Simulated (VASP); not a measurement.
# LuC2 (P6/mmm) in VASP: a series of runs

Runs on LuC2. Level: LDA. Tasks: single point.

Program: VASP 6.6.1. These are calculated values, not measurements. Logs are shortened: lines on timing, memory, paths and dates and some standing lists are left out, and cuts for length are marked.

## 1. The cell of the first run

It takes space group P6/mmm (No. 191, hexagonal). Conventional cell: a = 2.839 Å, b = 2.839 Å, c = 3.830 Å, α = 90.00°, β = 90.00°, γ = 120.00°. Lu (site symmetry 6/mmm) has 12 C at 2.52 Å and 6 Lu at 2.84 Å within 3.3 Å. C (site symmetry -6m2) has 3 C at 1.64 Å within 2.2 Å.

## 2. Single point, LDA

Input file INCAR:

```
ALGO     = Normal         # electronic algorithm
EDIFF    = 1E-6           # SCF threshold, eV
ENCUT    = 1300           # plane-wave cutoff, eV
GGA      = CA             # functional
GGA_COMPAT= F            
ISIF     = 2              # what is computed and relaxed
ISMEAR   = -1             # smearing method
LASPH    = T              # aspherical terms in the spheres
LCHARG   = F              # write CHGCAR
LREAL    = F              # projectors in reciprocal space
LWAVE    = F              # write WAVECAR
NBANDS   = 24             # bands
NELM     = 120            # most SCF steps
PREC     = Accurate       # precision mode
SIGMA    = 0.05           # smearing width, eV
```

Input file KPOINTS:

```
k-points
0
Gamma
  8 8 5
```

Input file POSCAR:

```
LuC2
1.0
    2.8394132712      0.0000000000      0.0000000000
   -1.4197066356      2.4590040247      0.0000000000
    0.0000000000      0.0000000000      3.8303401481
Lu C
1 2
Direct
    0.0000000000      0.0000000000      0.0000000000
    0.3333333333      0.6666666667      0.5000000000
    0.6666666667      0.3333333333      0.5000000000
```

Potentials or basis: VASP PAW PBE potentials, release 64 (Lu, C_h).

Run with:

```bash
cat potpaw_PBE.64/Lu/POTCAR potpaw_PBE.64/C_h/POTCAR > POTCAR
mpirun -np 1 vasp_std > vasp.out
```

OUTCAR:

```text
EDIFF = 1E-6
   ENCUT = 1300
   GGA = CA
   ISIF = 2
   ISMEAR = -1
   LASPH = T
   LREAL = F
   NELM = 120
   PREC = Accurate

 ion  position               nearest neighbor table
   1  0.000  0.000  0.000-   2 2.52   3 2.52   2 2.52   3 2.52   2 2.52   2 2.52   3 2.52   3 2.52
                             3 2.52   3 2.52   2 2.52   2 2.52
   2  0.333  0.667  0.500-   1 2.52   1 2.52   1 2.52   1 2.52   1 2.52   1 2.52
   3  0.667  0.333  0.500-   1 2.52   1 2.52   1 2.52   1 2.52   1 2.52   1 2.52

  LATTYP: Found a hexagonal cell.
 ALAT       =     2.8394132712
 C/A-ratio  =     1.3489900139

  Lattice vectors:

 A1 = (   2.8394132712,   0.0000000000,   0.0000000000)
 A2 = (  -1.4197066356,   2.4590040247,   0.0000000000)
 A3 = (   0.0000000000,   0.0000000000,   3.8303401481)

Analysis of symmetry for initial positions (statically):
=====================================================================
 Subroutine PRICEL returns:
 Original cell was already a primitive cell.

 Routine SETGRP: Setting up the symmetry group for a
 hexagonal supercell.

 Subroutine GETGRP returns: Found 24 space group operations
 (whereof 24 operations were pure point group operations)
 out of a pool of 24 trial point group operations.

The static configuration has the point symmetry D_6h.

Analysis of symmetry for dynamics (positions and initial velocities):
=====================================================================
 Subroutine PRICEL returns:
 Original cell was already a primitive cell.

 Routine SETGRP: Setting up the symmetry group for a
 hexagonal supercell.

 Subroutine GETGRP returns: Found 24 space group operations
 (whereof 24 operations were pure point group operations)
 out of a pool of 24 trial point group operations.

The dynamic configuration has the point symmetry D_6h.

 Subroutine INISYM returns: Found 24 space group operations
 (whereof 24 operations are pure point group operations),
 and found     1 'primitive' translations

----------------------------------------------------------------------------------------

                                     Primitive cell

  volume of cell :      26.7439

  direct lattice vectors                    reciprocal lattice vectors
     2.839413271  0.000000000  0.000000000     0.352185436  0.203334356  0.000000000
    -1.419706636  2.459004025  0.000000000     0.000000000  0.406668712  0.000000000
     0.000000000  0.000000000  3.830340148     0.000000000  0.000000000  0.261073419

  length of vectors
     2.839413271  2.839413271  3.830340148     0.406668712  0.406668712  0.261073419

  position of ions in fractional coordinates (direct lattice)
     0.000000000  0.000000000  0.000000000
     0.333333333  0.666666667  0.500000000
     0.666666667  0.333333333  0.500000000

  ion indices of the primitive-cell ions
   primitive index   ion index
                 1           1
                 2           2
                 3           3

----------------------------------------------------------------------------------------

 KPOINTS: k-points

Automatic generation of k-mesh.
 Grid dimensions read from file:
 generate k-points for:    8    8    5

 Generating k-lattice:

  Cartesian coordinates                     Fractional coordinates (reciprocal lattice)
     0.044023179  0.025416795  0.000000000     0.125000000  0.000000000  0.000000000
     0.000000000  0.050833589  0.000000000     0.000000000  0.125000000  0.000000000
     0.000000000  0.000000000  0.052214684     0.000000000  0.000000000  0.200000000

  Length of vectors
     0.050833589  0.050833589  0.052214684

  Shift w.r.t. Gamma in fractional coordinates (k-lattice)
     0.000000000  0.000000000  0.000000000

 Subroutine IBZKPT returns following result:
 ===========================================

 Found     30 irreducible k-points:

 Following reciprocal coordinates:
            Coordinates               Weight
  0.000000  0.000000  0.000000      1.000000
  0.125000  0.000000  0.000000      6.000000
  0.250000  0.000000  0.000000      6.000000
  0.375000  0.000000  0.000000      6.000000
  0.500000  0.000000  0.000000      3.000000
  0.125000  0.125000  0.000000      6.000000
[... 16 lines left out ...]
  0.250000  0.000000  0.400000     12.000000
  0.375000  0.000000  0.400000     12.000000
 [... further k-points ...]
   k-points           NKPTS =     30   k-points in BZ     NKDIM =     30   number of bands    NBANDS=     24
   number of dos      NEDOS =    301   number of ions     NIONS =      3
   total plane-waves  NPLWV =  62208
   dimension x,y,z NGX =    36 NGY =   36 NGZ =   48
   dimension x,y,z NGXF=    72 NGYF=   72 NGZF=   96
   ions per type =               1   2
   NGX,Y,Z   is equivalent  to a cutoff of  21.08, 21.08, 20.83 a.u.
   NGXF,Y,Z  is equivalent  to a cutoff of  42.16, 42.16, 41.67 a.u.
 SYSTEM =  unknown system
   PREC   = accura    normal or accurate (medium, high low for compatibility)
   ISTART =      0    job   : 0-new  1-cont  2-samecut
   ICHARG =      2    charge: 1-file 2-atom 10-const
   ISPIN  =      1    spin polarized calculation?
   LNONCOLLINEAR =      F non collinear calculations
   LSORBIT =      F    spin-orbit coupling
   LASPH  =      T    aspherical Exc in radial PAW
   ENCUT  = 1300.0 eV  95.55 Ry    9.77 a.u.   8.35  8.35 11.26*2*pi/ulx,y,z
   NELM   =    120;   NELMIN=  2; NELMDL= -5     # of ELM steps
   EDIFF  = 0.1E-05   stopping-criterion for ELM
   LREAL  =      F    real-space projection
   EDIFFG = 0.1E-04   stopping-criterion for IOM
   NSW    =      0    number of steps for IOM
   IBRION =     -1    ionic relax: 0-MD 1-quasi-New 2-CG
   NFREE  =      0    steps in history (QN), initial steepest desc. (CG)
   ISIF   =      2    stress and relaxation
   ISYM   =      2    0-nonsym 1-usesym 2-fastsym
   POTIM  = 0.5000    time-step for ionic-motion
   TEBEG  =    0.0;   TEEND  =   0.0 temperature during run
   PSTRESS=    0.0 pullay stress
   NELECT =      33.0000    total number of electrons
   NUPDOWN=      -1.0000    fix difference up-down
   EMIN   =  10.00;   EMAX   =-10.00  energy-range for DOS
   EFERMI =   0.00;   METHOD = LEGACY
   ISMEAR =    -1;   SIGMA  =   0.05  broadening in eV -4-tet -1-fermi 0-gaus
   EFERMI_NEDOS =   21; number of points for ismear=-14 and -15
   IALGO  =     38    algorithm
   IMIX   =      4    mixing-type and parameters
     AMIX     =   0.40;   BMIX     =  1.00
     AMIX_MAG =   1.60;   BMIX_MAG =  1.00
  volume/ion in A,a.u.               =       8.91        60.16
  Fermi-wavevector in a.u.,A,eV,Ry     =   1.755919  3.318205 41.950172  3.083251
  Thomas-Fermi vector in A             =   2.825570
   LORBIT       =      0    0 simple, 1 ext, 2 COOP (PROOUT), +10 PAW based schemes
   GGA     = CA    functional components
   LHFCALC =     F    Hartree Fock is set to
   AEXX    =    0.0000 exact exchange contribution
   IVDW    =     0    specifies the selected vdW correction
   LEPSILON=     F    determine dielectric tensor
   LRPA    =     F    only Hartree local field effects (RPA)
 non-spin polarized calculation
  energy-cutoff  :     1300.00
  volume of cell :       26.74
 maximum number of plane-waves:      2890
 NGX is ok and might be reduce to    36
   NGX = 17   NGY = 17   NGZ = 23

 number of electron      33.0000001 magnetization

 Free energy of the ion-electron system (eV)
  ---------------------------------------------------
  ext. energy  EPLUGINS =         0.00000000
  ---------------------------------------------------
  free energy    TOTEN  =       -23.84148317 eV

  energy without entropy =      -23.83267088  energy(sigma->0) =      -23.83707702

 E-fermi :   9.2282     XC(G=0): -14.3832

 val. band max:        9.1654843201   @ k =   0.3750   0.0000   0.4000
 cond. band min:       9.2302213751   @ k =   0.1250   0.0000   0.4000
 fundamental gap:      0.0647370550
 Fermi energy:         9.2282365832

 k-point     1 :       0.0000    0.0000    0.0000
  band No.  band energies     occupation
      1     -47.0654      2.00000
      2     -18.4546      2.00000
      3     -16.9368      2.00000
      4     -16.9368      2.00000
      5     -10.8120      2.00000
      6       1.7965      2.00000
[... 16 lines left out ...]
     23      15.1259      0.00000
     24      15.1259      0.00000

 k-point     2 :       0.1250    0.0000    0.0000
  band No.  band energies     occupation
      1     -47.0291      2.00000
      2     -18.3786      2.00000
      3     -17.3537      2.00000
      4     -17.0190      2.00000
      5     -10.4315      2.00000
      6       1.5376      2.00000
[... 16 lines left out ...]
     23      14.6779      0.00000
     24      15.0889      0.00000

 k-point     3 :       0.2500    0.0000    0.0000
  band No.  band energies     occupation
      1     -46.9406      2.00000
      2     -18.2458      2.00000
      3     -18.1903      2.00000
      4     -17.2121      2.00000
      5      -9.4193      2.00000
      6      -0.9700      2.00000
[... 16 lines left out ...]
     23      15.8013      0.00000
     24      16.0333      0.00000

 k-point     4 :       0.3750    0.0000    0.0000
  band No.  band energies     occupation
      1     -46.8507      2.00000
      2     -19.0282      2.00000
      3     -17.9945      2.00000
      4     -17.3983      2.00000
      5      -7.9234      2.00000
      6      -3.5469      2.00000
[... 16 lines left out ...]
     23      17.0784      0.00000
     24      18.8231      0.00000

 k-point     5 :       0.5000    0.0000    0.0000
  band No.  band energies     occupation
      1     -46.8130      2.00000
      2     -19.3290      2.00000
      3     -17.9110      2.00000
      4     -17.4736      2.00000
      5      -6.3343      2.00000
      6      -5.5199      2.00000
[... 451 lines left out ...]
 k-point    22 :       0.1250    0.0000    0.4000
  band No.  band energies     occupation
      1     -47.0248      2.00000
      2     -18.8236      2.00000
      3     -17.3194      2.00000
      4     -17.0057      2.00000
      5      -9.0323      2.00000
      6      -0.6221      2.00000
[... 16 lines left out ...]
     23      16.9398      0.00000
     24      18.5465      0.00000

 k-point    23 :       0.2500    0.0000    0.4000
  band No.  band energies     occupation
      1     -46.9366      2.00000
      2     -18.5538      2.00000
      3     -18.1817      2.00000
      4     -17.1940      2.00000
      5      -8.5477      2.00000
      6      -1.0185      2.00000
[... 16 lines left out ...]
     23      15.8846      0.00000
     24      18.1363      0.00000

 k-point    24 :       0.3750    0.0000    0.4000
  band No.  band energies     occupation
      1     -46.8470      2.00000
      2     -18.9569      2.00000
      3     -18.2617      2.00000
      4     -17.3758      2.00000
      5      -7.7848      2.00000
      6      -3.3349      2.00000
[... 16 lines left out ...]
     23      17.6457      0.00000
     24      18.4300      0.00000

 [... further k-points ...]

------------------------ aborting loop because EDIFF is reached ----------------------------------------

  FORCE on cell =-STRESS in cart. coord.  units (eV):
  Direction    XX          YY          ZZ          XY          YZ          ZX
  --------------------------------------------------------------------------------------
  -------------------------------------------------------------------------------------
  Total        0.3433057      0.3433057      0.3505885      0.0000000     -0.0000000      0.0000000
  in kB       20.5667845     20.5667845     21.0030813      0.0000000     -0.0000000      0.0000000
  external PRESSURE =      20.7122167 kB  Pullay stress =       0.0000000 kB

 VOLUME and BASIS-vectors are now :
 -----------------------------------------------------------------------------
  energy-cutoff  :     1300.00
  volume of cell :       26.74
      direct lattice vectors                 reciprocal lattice vectors
     2.839413271  0.000000000  0.000000000     0.352185436  0.203334356  0.000000000
    -1.419706636  2.459004025  0.000000000     0.000000000  0.406668712  0.000000000
     0.000000000  0.000000000  3.830340148     0.000000000  0.000000000  0.261073419

 POSITION                                       TOTAL-FORCE (eV/Angst)
 -----------------------------------------------------------------------------------
      0.00000      0.00000      0.00000         0.000000      0.000000      0.000000
     -0.00000      1.63934      1.91517        -0.000000      0.000000      0.000000
      1.41971      0.81967      1.91517         0.000000      0.000000      0.000000
 -----------------------------------------------------------------------------------
    total drift:                                0.000000      0.000000      0.000000

  FREE ENERGIE OF THE ION-ELECTRON SYSTEM (eV)
  ---------------------------------------------------
  free  energy   TOTEN  =       -23.8414831656 eV

  energy  without entropy=      -23.8326708778  energy(sigma->0) =      -23.83707702
```

It took 38 s on 1 thread of Intel Xeon 6975P-C (Granite Rapids), shared host; peak memory 0.28 GiB.

What came out:

```yaml
Free_energy: -23.8415 eV
Pressure: 2.1 GPa
Band_gap_on_the_k_mesh: zero (an odd number of electrons rules out a gap without spin polarisation)
```

Levels at points of the mesh, in eV from the Fermi level:
| k point | band 13 | band 14 | band 15 | band 16 | band 17 | band 18 | band 19 | band 20 |
| --- | --- | --- | --- | --- | --- | --- | --- | --- |
| (0.00, 0.00, 0.00) | -5.37 | -5.29 | -5.20 | -4.27 | 1.17 | 2.44 | 2.44 | 2.94 |
| (0.50, 0.00, 0.00) | -5.30 | -5.30 | -5.15 | -3.97 | -1.61 | 1.44 | 3.54 | 6.59 |

Caveat: the PAW data sets were made with another functional, which shifts forces and pressure a little; spin-orbit coupling is left out, which moves the levels of the heavy elements; an odd number of electrons without spin polarisation forces a metal; a magnetic or distorted state may lie lower.

## 3. Single point, LDA

Input file INCAR:

```
SYSTEM = LuC2
PREC     = Accurate       ! precision mode
ENCUT    = 1300           ! plane-wave cutoff, eV
EDIFF    = 1E-6           ! SCF threshold, eV
ISMEAR   = -1             ! smearing method
SIGMA    = 0.05           ! smearing width, eV
LREAL    = .FALSE.        ! projectors in reciprocal space
LASPH    = .TRUE.         ! aspherical terms in the spheres
NELM     = 120            ! most SCF steps
ALGO     = Normal         ! electronic algorithm
ISIF     = 2              ! what is computed and relaxed
LWAVE    = .FALSE.        ! write WAVECAR
LCHARG   = .FALSE.        ! write CHGCAR
GGA      = CA             ! functional
NBANDS   = 24             ! bands
GGA_COMPAT= .FALSE.
```

Input file KPOINTS:

```
regular mesh
0
G
  8 8 5
  0 0 0
```

POSCAR is that of step 2.

Potentials or basis: VASP PAW PBE potentials, release 64 (Lu, C_h).

Run with:

```bash
cat potpaw_PBE.64/Lu/POTCAR potpaw_PBE.64/C_h/POTCAR > POTCAR
mpirun -np 1 vasp_std > vasp.out
```

It took 77 s on 1 thread of AMD EPYC 9R14 (Zen 4), shared host; peak memory 0.25 GiB.

It converged, with:

| Quantity | Value |
| --- | --- |
| Free energy | -23.8415 eV |
| Pressure | 2.1 GPa |
| Band gap on the k mesh | zero (an odd number of electrons rules out a gap without spin polarisation) |

Levels at points of the mesh, in eV from the Fermi level:
```tsv
k point	band 14	band 15	band 16	band 17	band 18	band 19
(0.00, 0.00, 0.00)	-5.29	-5.20	-4.27	1.17	2.44	2.44
(0.50, 0.00, 0.00)	-5.30	-5.15	-3.97	-1.61	1.44	3.54
```

Caveat: the PAW data sets were made with another functional, which shifts forces and pressure a little; spin-orbit coupling is left out, which moves the levels of the heavy elements; an odd number of electrons without spin polarisation forces a metal; a magnetic or distorted state may lie lower.

## 4. Single point, LDA

This run uses another cell than the first one, of 8.74 Å³/atom.

Input file INCAR:

```
SYSTEM = LuC2
PREC = Accurate ; ENCUT = 1300
EDIFF = 1E-6 ; ISMEAR = -1
SIGMA = 0.05 ; LREAL = .FALSE.
LASPH = .TRUE. ; NELM = 120
ALGO = Normal ; ISIF = 2
LWAVE = .FALSE. ; LCHARG = .FALSE.
GGA = CA ; NBANDS = 24
GGA_COMPAT = .FALSE.
```

Input file KPOINTS:

```
regular mesh
0
G
  8 8 6
  0 0 0
```

Input file POSCAR:

```
LuC2
1.0
    2.8203562321      0.0000000000      0.0000000000
   -1.4101781161      2.4425001447      0.0000000000
    0.0000000000      0.0000000000      3.8046323927
Lu C
1 2
Direct
    0.0000000000      0.0000000000      0.0000000000
    0.3333333333      0.6666666667      0.5000000000
    0.6666666667      0.3333333333      0.5000000000
```

Run with:

```bash
cat potpaw_PBE.64/Lu/POTCAR potpaw_PBE.64/C_h/POTCAR > POTCAR
mpirun -np 1 vasp_std > vasp.out
```

Run time: 1.9 min. Hardware: 1 thread of AMD EPYC 7R13 (Zen 3), shared host; peak memory 0.27 GiB.

Results (log left out):

```
Free energy            : -23.8118 eV
Pressure               : 7.6 GPa
Band gap on the k mesh : zero (an odd number of electrons rules out a gap without spin polarisation)
```

Stress tensor (GPa, compression positive):
```
8.65 0.00 0.00
0.00 8.65 0.00
0.00 0.00 5.61
```

Levels at points of the mesh, in eV from the Fermi level:
```tsv
k point	band 14	band 15	band 16	band 17	band 18	band 19
(0.00, 0.00, 0.00)	-5.45	-5.34	-4.45	1.21	2.29	2.29
(0.50, 0.00, 0.00)	-5.45	-5.30	-4.23	-1.77	1.40	3.40
(0.00, 0.00, 0.50)	-5.18	-5.18	-1.75	0.27	0.27	1.52
(0.50, 0.00, 0.50)	-5.47	-5.44	-4.71	0.27	1.31	2.81
```

Caveat: the cell stands under pressure; the PAW data sets were made with another functional, which shifts forces and pressure a little; spin-orbit coupling is left out, which moves the levels of the heavy elements; an odd number of electrons without spin polarisation forces a metal; a magnetic or distorted state may lie lower.

The gap in the log of VASP goes by the Fermi energy; the results here count the filled bands.